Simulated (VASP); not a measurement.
These are rev-vdW-DF2, VASP's PBE PAW potentials (set 64) (plane waves; VASP) values and carry that method's errors.

A VASP calculation is set up with these files.

INCAR:
```
# general
SYSTEM  =Ag
PREC    =Accurate
ENCUT   =520
LREAL   =.FALSE.
LASPH   =.TRUE.
ICHARG  =11

# electronic loop
EDIFF   =1E-7
NELM    =100
ALGO    =Normal
LMAXMIX =4

# smearing
ISMEAR  =0
SIGMA   =0.05

# functional
GGA     =MK
LUSE_VDW=.TRUE.
AGGAC   =0.0
PARAM1  =0.1234568
PARAM2  =0.7114
ZAB_VDW =-1.8867

# output
LWAVE   =.FALSE.
LCHARG  =.FALSE.
LORBIT  =11
```

POSCAR:
```
Ag
2.895890
  0.0000000000   0.7071068361   0.7071068361
  0.7071068361   0.0000000000   0.7071068361
  0.7071068361   0.7071068361   0.0000000000
Ag
1
Cart
  0.0000000000   0.0000000000   0.0000000000
```

KPOINTS:
```
k-points along high-symmetry lines
15
Line-mode
Reciprocal
  0.000000   0.000000   0.000000 ! GAMMA
  0.500000   0.000000   0.500000 ! X

  0.500000   0.000000   0.500000 ! X
  0.625000   0.250000   0.625000 ! U

  0.375000   0.375000   0.750000 ! K
  0.000000   0.000000   0.000000 ! GAMMA

  0.000000   0.000000   0.000000 ! GAMMA
  0.500000   0.500000   0.500000 ! L

  0.500000   0.500000   0.500000 ! L
  0.500000   0.250000   0.750000 ! W

  0.500000   0.250000   0.750000 ! W
  0.500000   0.000000   0.500000 ! X
```

POTCAR, in this order: Ag (PBE.64 set). Program: vasp_std. Read from the step before: CHGCAR.

Output of the run:

**OUTCAR**
```
 ion  position               nearest neighbor table
   1  0.000  0.000  0.000-
  LATTYP: Found a face centered cubic cell.
 ALAT       =     4.0954072312
 Subroutine PRICEL returns:
 Original cell was already a primitive cell.
 Subroutine GETGRP returns: Found 48 space group operations
The static configuration has the point symmetry O_h .
The dynamic configuration has the point symmetry O_h .
 Subroutine INISYM returns: Found 48 space group operations
   k-points           NKPTS =     90   k-points in BZ     NKDIM =     90   number of bands    NBANDS=      9
   number of dos      NEDOS =    301   number of ions     NIONS =      1
   total plane-waves  NPLWV =  13824
   dimension x,y,z NGX =    24 NGY =   24 NGZ =   24
   dimension x,y,z NGXF=    48 NGYF=   48 NGZF=   48
   ions per type =               1
   PREC   = accura    normal or accurate (medium, high low for compatibility)
   ISTART =      0    job   : 0-new  1-cont  2-samecut
   ICHARG =     11    charge: 1-file 2-atom 10-const
   ISPIN  =      1    spin polarized calculation?
   LNONCOLLINEAR =      F non collinear calculations
   LSORBIT =      F    spin-orbit coupling
   INIWAV =      1    electr: 0-lowe 1-rand  2-diag
   ENCUT  =  520.0 eV  38.22 Ry    6.18 a.u.   5.38  5.38  5.38*2*pi/ulx,y,z
   NELM   =    100;   NELMIN=  2; NELMDL= -5     # of ELM steps
...
```

File OSZICAR:
```
       N       E                     dE             d eps       ncg     rms          rms(c)
DAV:   1     0.486842730092E+02    0.48684E+02   -0.58262E+03  1644   0.110E+03
DAV:   2    -0.220729107246E+00   -0.48905E+02   -0.46921E+02  1672   0.213E+02
DAV:   3    -0.580810582736E+00   -0.36008E+00   -0.35999E+00  1979   0.219E+01
DAV:   4    -0.581661689650E+00   -0.85111E-03   -0.85109E-03  1778   0.916E-01
DAV:   5    -0.581669141423E+00   -0.74518E-05   -0.74520E-05  1979   0.764E-02
DAV:   6    -0.581669221851E+00   -0.80428E-07   -0.80749E-07  1829   0.661E-03
   1 F= -.58166922E+00 E0= -.58131789E+00  d E =-.702665E-03
```

File OUTCAR:
```
 val. band max:        9.4238230690   @ k =   0.5000   0.4107   0.5893

 cond. band min:       9.4472162928   @ k =   0.4643   0.0000   0.4643



 k-point     1 :       0.0000    0.0000    0.0000
  band No.  band energies     occupation
      1       0.4653      2.00000
      2       3.4060      2.00000
      3       3.4060      2.00000
      4       3.4060      2.00000
      5       4.4286      2.00000
      6       4.4286      2.00000
      7      24.3106      0.00000
      8      27.7214      0.00000
      9      27.7214      0.00000

 k-point     2 :       0.0357    0.0000    0.0357
  band No.  band energies     occupation
      1       0.5186      2.00000
      2       3.3851      2.00000
      3       3.4252      2.00000
      4       3.4252      2.00000
      5       4.4075      2.00000
      6       4.4376      2.00000
      7      24.3292      0.00000
      8      27.5012      0.00000
      9      27.5881      0.00000

 k-point     3 :       0.0714    0.0000    0.0714
  band No.  band energies     occupation
      1       0.6766      2.00000
      2       3.3239      2.00000
      3       3.4827      2.00000
      4       3.4827      2.00000
      5       4.3471      2.00000
      6       4.4641      2.00000
      7      24.3830      0.00000
      8      26.9839      0.00000
      9      27.1851      0.00000

 k-point     4 :       0.1071    0.0000    0.1071
  band No.  band energies     occupation
      1       0.9323      2.00000
      2       3.2268      2.00000
      3       3.5773      2.00000
      4       3.5773      2.00000
      5       4.2574      2.00000
      6       4.5071      2.00000
      7      24.4665      0.00000
      8      26.3819      0.00000
      9      26.5294      0.00000

 k-point     5 :       0.1429    0.0000    0.1429
  band No.  band energies     occupation
      1       1.2704      2.00000
      2       3.1001      2.00000
      3       3.7070      2.00000
      4       3.7070      2.00000
...
```

The density is held fixed in this step, so its total energy and stress have no physical meaning. Silver is a metal: the printed valence and conduction band edges don't mark a gap. They and the occupations come from filling the k-points of the path alone, so the Fermi level has to be taken from a run on a full mesh.

The compound is Ag in the fcc structure. It was relaxed first.
